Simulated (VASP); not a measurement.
OSZICAR of a VASP run on CsI (CsCl type):

### OSZICAR
```
       N       E                     dE             d eps       ncg     rms          rms(c)
DAV:   1     0.853906008856E+02    0.85391E+02   -0.65278E+03   480   0.111E+03
DAV:   2    -0.451252540210E+00   -0.85842E+02   -0.81216E+02   704   0.169E+02
DAV:   3    -0.605693455906E+01   -0.56057E+01   -0.55702E+01   616   0.491E+01
DAV:   4    -0.611890966353E+01   -0.61975E-01   -0.61955E-01   564   0.644E+00
DAV:   5    -0.611962986902E+01   -0.72021E-03   -0.72017E-03   592   0.714E-01    0.218E+00
DAV:   6    -0.602305224749E+01    0.96578E-01   -0.12598E-01   528   0.200E+00    0.154E+00
DAV:   7    -0.600059561378E+01    0.22457E-01   -0.10338E-01   560   0.179E+00    0.520E-01
DAV:   8    -0.600021359258E+01    0.38202E-03   -0.80295E-03   548   0.611E-01    0.148E-01
DAV:   9    -0.600014189713E+01    0.71695E-04   -0.26283E-04   604   0.133E-01    0.774E-02
DAV:  10    -0.600013872698E+01    0.31702E-05   -0.16731E-04   536   0.713E-02    0.265E-02
DAV:  11    -0.600013502088E+01    0.37061E-05   -0.34461E-05   540   0.397E-02    0.246E-03
DAV:  12    -0.600013503128E+01   -0.10404E-07   -0.11151E-06   412   0.935E-03
   1 F= -.37749809E+01 E0= -.37749809E+01  d E =-.377498E+01
```

### Question
Which electronic solver shows in the log?

### Answer
It is blocked Davidson (ALGO = Normal, or the opening steps of other solvers). The INCAR had ALGO = Normal.

### Question
Can the final energy be trusted as converged?

### Answer
Self-consistency was reached. It stopped with EDIFF = 1E-6, NELM = 100, NSW = 40 and EDIFFG = -0.02 after 1 ionic step (LDA (Ceperley-Alder, Perdew-Zunger), plane waves, VASP's LDA PAW potentials (set 64)).

The compound is CsI in the CsCl type structure. It was relaxed first under an external pressure of 5 GPa, and this run keeps that pressure (PSTRESS = 50). F and E0 in the last line are therefore enthalpies, with the pV term included; the electronic energy itself is the -6.000 eV of the last DAV line.
